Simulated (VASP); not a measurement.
OSZICAR of a VASP run on Au16:

**OSZICAR**
```
       N       E                     dE             d eps       ncg     rms          rms(c)
DAV:   1     0.106960128290E+04    0.10696E+04   -0.69085E+04  1260   0.117E+03
DAV:   2     0.151200893481E+02   -0.10545E+04   -0.97606E+03  1471   0.265E+02
DAV:   3    -0.498952005039E+02   -0.65015E+02   -0.61905E+02  1463   0.595E+01
DAV:   4    -0.515060795696E+02   -0.16109E+01   -0.16017E+01  1496   0.938E+00
DAV:   5    -0.515541533020E+02   -0.48074E-01   -0.48041E-01  1543   0.163E+00    0.265E+01
DAV:   6    -0.479242510361E+02    0.36299E+01   -0.12127E+01  1353   0.140E+01    0.195E+01
DAV:   7    -0.477834204267E+02    0.14083E+00   -0.17353E+00  1302   0.803E+00    0.773E+00
DAV:   8    -0.477115260384E+02    0.71894E-01   -0.59828E-01  1350   0.702E+00    0.292E+00
DAV:   9    -0.476797568994E+02    0.31769E-01   -0.65346E-02  1326   0.217E+00    0.382E-01
DAV:  10    -0.476791364922E+02    0.62041E-03   -0.23258E-02  1480   0.753E-01    0.181E-01
DAV:  11    -0.476791280502E+02    0.84420E-05   -0.22203E-03  1426   0.319E-01    0.897E-02
DAV:  12    -0.476792703868E+02   -0.14234E-03   -0.96322E-05  1327   0.356E-02    0.445E-02
DAV:  13    -0.476793677088E+02   -0.97322E-04   -0.47256E-05  1160   0.437E-02    0.517E-03
DAV:  14    -0.476793869407E+02   -0.19232E-04   -0.51007E-06   834   0.758E-03    0.299E-03
DAV:  15    -0.476794249780E+02   -0.38037E-04   -0.71697E-06   832   0.492E-03    0.263E-03
DAV:  16    -0.476794332756E+02   -0.82976E-05   -0.88556E-07   817   0.264E-03
   1 F= -.47679433E+02 E0= -.47678093E+02  d E =-.476794E+02
       N       E                     dE             d eps       ncg     rms          rms(c)
DAV:   1    -0.476853485538E+02   -0.59236E-02   -0.38111E+00  1260   0.504E+00    0.227E-01
DAV:   2    -0.476893465159E+02   -0.39980E-02   -0.41657E-02  1360   0.737E-01    0.153E-01
DAV:   3    -0.476891422762E+02    0.20424E-03   -0.16764E-03  1320   0.141E-01    0.101E-01
DAV:   4    -0.476890735375E+02    0.68739E-04   -0.45713E-04  1339   0.742E-02    0.426E-02
DAV:   5    -0.476890825185E+02   -0.89810E-05   -0.58600E-05  1329   0.324E-02
   2 F= -.47689083E+02 E0= -.47688116E+02  d E =-.964924E-02
       N       E                     dE             d eps       ncg     rms          rms(c)
DAV:   1    -0.476879686623E+02    0.11049E-02   -0.64124E+00  1260   0.653E+00    0.308E-01
DAV:   2    -0.476947286121E+02   -0.67599E-02   -0.70643E-02  1303   0.957E-01    0.200E-01
DAV:   3    -0.476943829040E+02    0.34571E-03   -0.29213E-03  1327   0.186E-01    0.132E-01
DAV:   4    -0.476942800077E+02    0.10290E-03   -0.76053E-04  1336   0.982E-02    0.539E-02
DAV:   5    -0.476942896364E+02   -0.96287E-05   -0.85290E-05  1315   0.411E-02
   3 F= -.47694290E+02 E0= -.47693485E+02  d E =-.148564E-01
       N       E                     dE             d eps       ncg     rms          rms(c)
DAV:   1    -0.476942385923E+02    0.41415E-04   -0.78585E-02  1263   0.722E-01    0.383E-02
DAV:   2    -0.476943248214E+02   -0.86229E-04   -0.95440E-04  1364   0.110E-01    0.230E-02
DAV:   3    -0.476943224729E+02    0.23485E-05   -0.38823E-05  1144   0.230E-02    0.149E-02
DAV:   4    -0.476943231215E+02   -0.64858E-06   -0.76061E-06   704   0.111E-02
   4 F= -.47694323E+02 E0= -.47693515E+02  d E =-.148898E-01
       N       E                     dE             d eps       ncg     rms          rms(c)
DAV:   1    -0.476961721145E+02   -0.18496E-02   -0.21529E+00  1260   0.377E+00    0.180E-01
DAV:   2    -0.476983437350E+02   -0.21716E-02   -0.21796E-02  1334   0.534E-01    0.957E-02
DAV:   3    -0.476982254201E+02    0.11831E-03   -0.81651E-04  1327   0.111E-01    0.825E-02
DAV:   4    -0.476981821856E+02    0.43234E-04   -0.18493E-04  1312   0.572E-02    0.212E-02
DAV:   5    -0.476981799846E+02    0.22010E-05   -0.13867E-05   786   0.161E-02
   5 F= -.47698180E+02 E0= -.47697462E+02  d E =-.385686E-02
       N       E                     dE             d eps       ncg     rms          rms(c)
DAV:   1    -0.476874206466E+02    0.10762E-01   -0.19379E+01  1260   0.113E+01    0.561E-01
DAV:   2    -0.477070198637E+02   -0.19599E-01   -0.19699E-01  1327   0.160E+00    0.288E-01
DAV:   3    -0.477059097411E+02    0.11101E-02   -0.74867E-03  1334   0.339E-01    0.249E-01
DAV:   4    -0.477055154480E+02    0.39429E-03   -0.17117E-03  1328   0.175E-01    0.609E-02
DAV:   5    -0.477054893937E+02    0.26054E-04   -0.13842E-04  1360   0.475E-02    0.245E-02
DAV:   6    -0.477054854342E+02    0.39594E-05   -0.91796E-06   781   0.116E-02
   6 F= -.47705485E+02 E0= -.47705158E+02  d E =-.111623E-01
```

Question: Which electronic solver shows in the log?

Answer: It is blocked Davidson (ALGO = Normal, or the opening steps of other solvers). The INCAR had ALGO = Normal.

Question: Can the final energy be trusted as converged?

Answer: The calculation finished and met its thresholds. It stopped with EDIFF = 1E-5, NELM = 100, NSW = 50 and EDIFFG = -0.03 after 6 ionic steps (PBE GGA, plane waves, VASP's PBE PAW potentials (set 64)).

The cell is a thin slab with vacuum, built from Au (fcc): (100) face.
